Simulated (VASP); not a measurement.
# ThSi2 (I4/mmm) in VASP: notebook, part 4 of 4

VASP 6.6.1.

**6. Single point, PBEsol**

This run uses another cell than the first one, of 23.18 Å³/atom, 1.166 times its volume.

INCAR reads:

```
PREC = Accurate ; ENCUT = 520
EDIFF = 1E-6 ; ISMEAR = 0
SIGMA = 0.05 ; LREAL = F
LASPH = T ; NELM = 100
ALGO = Normal ; ISIF = 2
LWAVE = F ; LCHARG = T
GGA = PS ; LELF = T
LVHAR = T ; NBANDS = 17
```

KPOINTS reads:

```
regular mesh
0
Gamma
  8 8 8
```

POSCAR reads:

```
ThSi2
1.0
   -1.9223440451      1.9223440451      4.7050185867
    1.9223440451     -1.9223440451      4.7050185867
    1.9223440451      1.9223440451     -4.7050185867
Th Si
1 2
Direct
    0.0000000000      0.0000000000      0.0000000000
    0.3353000000      0.3353000000      0.0000000000
    0.6647000000      0.6647000000      0.0000000000
```

Potentials or basis: VASP PAW PBE potentials, release 64 (Th, Si).

Launch:

```
$ cat potpaw_PBE.64/Th/POTCAR potpaw_PBE.64/Si/POTCAR > POTCAR
$ mpirun -np 1 vasp_std > vasp.out
```

OUTCAR:

```text
PREC = Accurate
   ENCUT = 520
   EDIFF = 1E-6
   ISMEAR = 0
   LREAL = F
   LASPH = T
   NELM = 100
   ISIF = 2
   GGA = PS

 ion  position               nearest neighbor table
   1  0.000  0.000  0.000-   3 3.13   3 3.13   3 3.13   2 3.13   3 3.13   2 3.13   2 3.13   2 3.13
                             2 3.16   3 3.16
   2  0.335  0.335  0.000-   3 3.10   1 3.13   1 3.13   1 3.13   1 3.13   1 3.16
   3  0.665  0.665  0.000-   2 3.10   1 3.13   1 3.13   1 3.13   1 3.13   1 3.16

  LATTYP: Found a body centered tetragonal cell.
 ALAT       =     3.8446880902
 C/A-ratio  =     2.4475424150

  Lattice vectors:

 A1 = (  -1.9223440451,   1.9223440451,   4.7050185867)
 A2 = (   1.9223440451,  -1.9223440451,   4.7050185867)
 A3 = (   1.9223440451,   1.9223440451,  -4.7050185867)

Analysis of symmetry for initial positions (statically):
=====================================================================
 Subroutine PRICEL returns:
 Original cell was already a primitive cell.

 Routine SETGRP: Setting up the symmetry group for a
 body centered tetragonal supercell.

[... 162 lines left out ...]
  ext. energy  EPLUGINS =         0.00000000
  ---------------------------------------------------
  free energy    TOTEN  =       -19.60703158 eV

  energy without entropy =      -19.60060861  energy(sigma->0) =      -19.60382009

 E-fermi :   6.7958     XC(G=0): -10.5647

 val. band max:        6.7806795628   @ k =  -0.2500   0.3750   0.1250
 cond. band min:       6.8046574327   @ k =   0.2500   0.1250   0.0000
 fundamental gap:      0.0239778700
 Fermi energy:         6.7958438897

 k-point     1 :       0.0000    0.0000    0.0000
  band No.  band energies     occupation
      1     -32.4069      2.00000
      2     -10.4616      2.00000
      3     -10.0428      2.00000
      4     -10.0428      2.00000
      5      -2.8731      2.00000
      6       2.5737      2.00000
[... 457 lines left out ...]
      4     -10.3480      2.00000
      5      -0.1945      2.00000
      6       0.1702      2.00000
[... 9 lines left out ...]
     16       9.8043      0.00000
     17       9.8511      0.00000

 [... further k-points ...]
[... 5 lines left out ...]
  --------------------------------------------------------------------------------------
  -------------------------------------------------------------------------------------
  Total       -2.7516318     -2.7516318     -3.6540878      0.0000000      0.0000000      0.0000000
  in kB      -63.3895001    -63.3895001    -84.1794319      0.0000000      0.0000000      0.0000000
  external PRESSURE =     -70.3194773 kB  Pullay stress =       0.0000000 kB

 VOLUME and BASIS-vectors are now :
 -----------------------------------------------------------------------------
  energy-cutoff  :      520.00
  volume of cell :       69.55
      direct lattice vectors                 reciprocal lattice vectors
    -1.922344045  1.922344045  4.705018587     0.000000000  0.260099123  0.106269506
     1.922344045 -1.922344045  4.705018587     0.260099123  0.000000000  0.106269506
     1.922344045  1.922344045 -4.705018587     0.260099123  0.260099123  0.000000000

 POSITION                                       TOTAL-FORCE (eV/Angst)
 -----------------------------------------------------------------------------------
      0.00000      0.00000      0.00000         0.000000      0.000000      0.000000
      0.00000      0.00000      3.15519         0.000000      0.000000     -0.534897
      0.00000      0.00000      6.25485        -0.000000     -0.000000      0.534897
 -----------------------------------------------------------------------------------
    total drift:                               -0.000000      0.000000      0.000000

  FREE ENERGIE OF THE ION-ELECTRON SYSTEM (eV)
  ---------------------------------------------------
  free  energy   TOTEN  =       -19.6070315812 eV

  energy  without entropy=      -19.6006086070  energy(sigma->0) =      -19.60382009
```

OSZICAR:

```text
N       E                     dE             d eps       ncg     rms          rms(c)
DAV:   1     0.129853886229E+03    0.12985E+03   -0.83520E+03  2006   0.107E+03
DAV:   2    -0.411975985120E+01   -0.13397E+03   -0.13051E+03  2369   0.214E+02
DAV:   3    -0.199703915138E+02   -0.15851E+02   -0.15472E+02  3012   0.689E+01
DAV:   4    -0.206332809616E+02   -0.66289E+00   -0.66033E+00  3436   0.155E+01
DAV:   5    -0.206398983665E+02   -0.66174E-02   -0.66158E-02  3046   0.127E+00    0.282E+01
DAV:   6    -0.197390150866E+02    0.90088E+00   -0.22081E+00  2812   0.757E+00    0.201E+01
DAV:   7    -0.196665322387E+02    0.72483E-01   -0.20378E+00  3238   0.773E+00    0.470E+00
DAV:   8    -0.196096665921E+02    0.56866E-01   -0.45869E-01  3013   0.392E+00    0.955E-01
DAV:   9    -0.196076263819E+02    0.20402E-02   -0.36404E-02  3061   0.991E-01    0.426E-01
DAV:  10    -0.196072205196E+02    0.40586E-03   -0.85739E-03  3155   0.568E-01    0.432E-01
DAV:  11    -0.196070343965E+02    0.18612E-03   -0.10584E-03  3169   0.211E-01    0.560E-02
DAV:  12    -0.196070308080E+02    0.35884E-05   -0.52462E-05  3105   0.451E-02    0.807E-02
DAV:  13    -0.196070315812E+02   -0.77322E-06   -0.23639E-06  2803   0.867E-03
   1 F= -.19607032E+02 E0= -.19603820E+02  d E =-.642297E-02
```

It took 46 s on 1 thread of Intel Xeon 6975P-C (Granite Rapids), shared host; peak memory 0.29 GiB.

What came out:

| Property | Result |
| --- | --- |
| Free energy | -19.6070 eV |
| Pressure | -7.0 GPa |
| Largest force | 0.535 eV/Å |
| Band gap on the k mesh | none (metal or under the smearing width) |

Forces in eV/Å, atoms in the order of the input:
```
Th   0.000  0.000  0.000
Si   0.000  0.000 -0.535
Si   0.000  0.000  0.535
```

Caveat: the PAW data sets were made with another functional, which shifts forces and pressure a little; spin-orbit coupling is left out, which moves the levels of the heavy elements.

**7. Overview**

```csv
task,cell,cutoff (eV),gap on the mesh (eV),pressure (GPa),largest force (eV/Å)
single point,"I4/mmm, 19.88 Å³/atom",520,none,-0.4,-
relaxation of shape and atoms at fixed volume,relaxed at fixed volume,600,none,-8.9,0.04
single point,"I4/mmm, 22.02 Å³/atom",520,none,-8.8,0.01
single point,"I4/mmm, 23.18 Å³/atom",520,none,-7.0,0.53
```

Alike in all rows: level PBEsol; potentials or basis VASP PAW PBE potentials, release 64 (Th, Si); no spin polarisation; k mesh 8 × 8 × 8; smearing gaussian 0.05 eV.

Every run on the cell as given and a fine mesh finds a metal.

Caveats: the PAW data sets were made with another functional, which shifts forces and pressure a little; spin-orbit coupling is left out, which moves the levels of the heavy elements.

Total energies depend on the potentials used, so only differences within one code and one set of settings carry meaning.
